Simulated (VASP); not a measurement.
# MgO in VASP: how settings move the PBE single point, part 2 of 2

VASP 6.6.1, plane waves, PAW; reference level PBE.

## 6. Try 4

The input, INCAR:

```
ENCUT = 520.000000
SIGMA = 0.020000
EDIFF = 1.00e-07
GGA = PE
PREC = Accurate
IBRION = -1
ISIF = 2
ISMEAR = -1
NBANDS = 11
NSW = 0
LASPH = .TRUE.
LCHARG = .FALSE.
LWAVE = .FALSE.
LREAL = .FALSE.
NELM = 89
ALGO = Damped
TIME = 8.0
```

The input, KPOINTS:

```
KPOINTS created by Atomic Simulation Environment
0
Gamma
10 10 10
0 0 0
```

The input, POSCAR:

```
Mg O
 1.0000000000000000
     0.0000000000000000    2.0237565711999999    2.1553921414000001
     2.0237565711999999    0.0000000000000000    2.1553921414000001
     2.0237565711999999    2.0237565711999999    0.0000000000000000
 Mg  O
   1   1
Cartesian
  0.0000000000000000  0.0000000000000000  0.0000000000000000
  2.0237565711999999  2.0237565711999999  2.1553921414000001
```

On the command line:

```bash
> mpirun -np 1 vasp_std
```

Standard output, without the iteration lines:

```text
POSCAR found type information on POSCAR MgO
 POSCAR found :  2 types and       2 ions
 LDA part: xc-table for (Slater+PW92), standard interpolation
 POSCAR, INCAR and KPOINTS ok, starting setup
 FFT: planning ... GRIDC
 FFT: planning ... GRID_SOFT
 FFT: planning ... GRID
 WAVECAR not read
 entering main loop
 final diagonalization occupied
 -----------------------------------------------------------------------------
|                                                                             |
|           W    W    AA    RRRRR   N    N  II  N    N   GGGG   !!!           |
|           W    W   A  A   R    R  NN   N  II  NN   N  G    G  !!!           |
|           W    W  A    A  R    R  N N  N  II  N N  N  G       !!!           |
|           W WW W  AAAAAA  RRRRR   N  N N  II  N  N N  G  GGG   !            |
|           WW  WW  A    A  R   R   N   NN  II  N   NN  G    G                |
|           W    W  A    A  R    R  N    N  II  N    N   GGGG   !!!           |
|                                                                             |
|     The electronic self-consistency was not achieved in the given           |
|     number of steps (NELM). The forces and other quantities evaluated       |
|     might not be reliable so examine the results carefully. If you find     |
|     spurious results, we suggest increasing NELM, if you were close to      |
|     convergence or switching to a different ALGO or adjusting the           |
|     density mixing parameters otherwise.                                    |
|                                                                             |
 -----------------------------------------------------------------------------
```

OSZICAR:

```text
N       E                     dE             d eps       ncg     rms           ort
DAV:   1     0.408715784059E+02    0.40872E+02   -0.44159E+03  1122   0.727E+02
DAV:   2    -0.107752331403E+02   -0.51647E+02   -0.49621E+02  1122   0.188E+02
DAV:   3    -0.133240357590E+02   -0.25488E+01   -0.25285E+01  1122   0.427E+01
DAV:   4    -0.134047053798E+02   -0.80670E-01   -0.80148E-01  1122   0.763E+00
DAV:   5    -0.134075756784E+02   -0.28703E-02   -0.28587E-02  1122   0.135E+00
SDA:   6    -0.910588004564E+01    0.43017E+01   -0.76168E+02  1122   0.952E+01   0.000E+00
DMP:   7     0.190221807997E+03    0.19933E+03   -0.16362E+04  1122   0.198E+03  -0.206E+02
DMP:   8     0.272226024974E+03    0.82004E+02   -0.17255E+04  1122   0.206E+03  -0.304E+02
DMP:   9     0.475140855939E+03    0.20291E+03   -0.55770E+04  1122   0.679E+03  -0.544E+02
DMP:  10     0.372432407243E+03   -0.10271E+03   -0.46664E+04  1122   0.569E+03  -0.435E+02
[... 69 lines left out ...]
DMP:  80     0.166673338070E+03    0.30910E+02   -0.13251E+03  1122   0.135E+02  -0.912E+01
DMP:  81     0.138874718779E+03   -0.27799E+02   -0.11608E+03  1122   0.120E+02  -0.756E+01
DMP:  82     0.165486033939E+03    0.26611E+02   -0.12372E+03  1122   0.124E+02  -0.929E+01
DMP:  83     0.140912637120E+03   -0.24573E+02   -0.11577E+03  1122   0.117E+02  -0.821E+01
DMP:  84     0.163470013068E+03    0.22557E+02   -0.11571E+03  1122   0.113E+02  -0.962E+01
DMP:  85     0.142797511950E+03   -0.20673E+02   -0.11905E+03  1122   0.120E+02  -0.875E+01
DMP:  86     0.163436833502E+03    0.20639E+02   -0.11590E+03  1122   0.115E+02  -0.889E+01
DMP:  87     0.145514149709E+03   -0.17923E+02   -0.11945E+03  1122   0.120E+02  -0.893E+01
DMP:  88     0.164677657121E+03    0.19164E+02   -0.12406E+03  1122   0.125E+02  -0.908E+01
DMP:  89     0.150225528102E+03   -0.14452E+02   -0.12382E+03  1122   0.126E+02  -0.871E+01
   1 F= 0.15022553E+03 E0= 0.15022553E+03  d E =0.000000E+00
```

Parts of OUTCAR:

```text
k-points           NKPTS =    102   k-points in BZ     NKDIM =    102   number of bands    NBANDS=     11

   NELECT =       8.0000    total number of electrons

   dimension x,y,z NGX =    24 NGY =   24 NGZ =   24
   dimension x,y,z NGXF=    48 NGYF=   48 NGZF=   48

  energy-cutoff  :      520.00
  volume of cell :       17.66
      direct lattice vectors                 reciprocal lattice vectors
     0.000000000  2.023756571  2.155392141    -0.247065288  0.247065288  0.231976349
     2.023756571  0.000000000  2.155392141     0.247065288 -0.247065288  0.231976349
     2.023756571  2.023756571  0.000000000     0.247065288  0.247065288 -0.231976349

 k-points in reciprocal lattice and weights: KPOINTS created by Atomic Simulation Env
   0.00000000  0.00000000  0.00000000       0.001
   0.10000000 -0.00000000  0.00000000       0.008
   0.20000000 -0.00000000  0.00000000       0.008
   0.30000000  0.00000000  0.00000000       0.008
   0.40000000  0.00000000  0.00000000       0.008
   0.50000000 -0.00000000  0.00000000       0.004
   0.10000000  0.10000000  0.00000000       0.002
   0.20000000  0.10000000  0.00000000       0.008
[... 94 more k-points ...]

 k-point     1 :       0.0000    0.0000    0.0000
  band No.  band energies     occupation
      1     -16.7349      2.00000
      2       2.5281      2.00000
      3      12.5239      2.00000
      4      18.1754      2.00000
      5      11.5436      0.00000
      6       7.3312      0.00000
      7       7.0060      0.00000
      8      11.6306      0.00000
      9      10.7207      0.00000
     10       2.8625      0.00000
     11      -2.1493      0.00000

 k-point     2 :       0.1000   -0.0000    0.0000
  band No.  band energies     occupation
      1     -23.3398      2.00000
      2       2.7116      2.00000
      3       9.3324      2.00000
      4      17.3719      2.00000
      5      12.3805      0.00000
      6      17.1870      0.00000
      7      10.7200      0.00000
      8      13.2740      0.00000
      9       6.5503      0.00000
     10       4.3755      0.00000
     11      -3.5872      0.00000

 k-point     3 :       0.2000   -0.0000    0.0000
  band No.  band energies     occupation
      1      -8.1239      2.00000
      2       5.1467      2.00000
      3      11.1476      2.00000
      4      20.3236      2.00000
      5      14.9138      0.00000
      6       8.8278      0.00000
      7       7.7039      0.00000
      8       0.6123      0.00000
      9       6.9735      0.00000
     10       1.9946      0.00000
     11      -5.1968      0.00000

 k-point     4 :       0.3000    0.0000    0.0000
  band No.  band energies     occupation
      1      -4.2067      2.00000
      2       9.9834      2.00000
      3      19.5891      2.00000
      4      26.9109      2.00000
      5      18.3513      0.00000
      6      18.2482      0.00000
      7      12.5703      0.00000
      8       7.2215      0.00000
      9       2.9396      0.00000
     10       5.1358      0.00000
     11      10.9927      0.00000

[... the tables of k-points 5 to 102 left out ...]

  Total       52.8288755     52.8288755     46.3995959      0.0000000     -0.0000000      0.0000000
  in kB     4794.1223636   4794.1223636   4210.6771778      0.0000000     -0.0000000      0.0000000
  external PRESSURE =    4599.6406350 kB  Pullay stress =       0.0000000 kB

 POSITION                                       TOTAL-FORCE (eV/Angst)
 -----------------------------------------------------------------------------------
      0.00000      0.00000      0.00000        -0.000000     -0.000000      0.000000
      2.02376      2.02376      2.15539         0.000000      0.000000     -0.000000
 -----------------------------------------------------------------------------------
    total drift:                               -0.000000     -0.000000      0.000000

  FREE ENERGIE OF THE ION-ELECTRON SYSTEM (eV)
  ---------------------------------------------------
  free  energy   TOTEN  =       150.2255281024 eV

  energy  without entropy=      150.2255281024  energy(sigma->0) =      150.22552810
```

It took 57 s on 1 MPI rank of Intel Xeon Platinum 8488C, shared host; peak memory 0.17 GiB.

Changed: ALGO = Damped, TIME = 8. It does not converge.

TIME is far too long for the damped algorithm, so the orbitals overshoot.

The cure: use TIME of 0.1 to 0.5, or another ALGO.

## 7. All runs together

The summary covers parts 1 to 2.

| run | changed | ending | energy change (meV/atom) | pressure (GPa) | gap on the mesh (eV; negative: overlap) | electronic steps | time | usable |
| --- | --- | --- | --- | --- | --- | --- | --- | --- |
| ref. | – | converged | 0 | 16.1 | 5.20 | 12 | 12 s | yes |
| 1 | MAXMIX = 40, NELM = 79 | converged | 0.0 | 16.1 | 5.20 | 12 | 13 s | yes |
| 2 | NELECT = 7.5, LASPH = .FALSE., ISYM = 1, NELM = 71 | converged | – | -16.9 | – | 13 | 13 s | no |
| 3 | ISMEAR = -5, SIGMA = 0.005, NBANDS = 28, NELM = 52 | converged | 0.0 | 16.1 | 5.20 | 13 | 31 s | yes |
| 4 | ALGO = Damped, TIME = 8 | not converged | – | – | – | 89 | 57 s | no |

Of 4 altered inputs, 1 gave no result, 1 ended normally on a faulty or unsound input, 2 gave usable results.
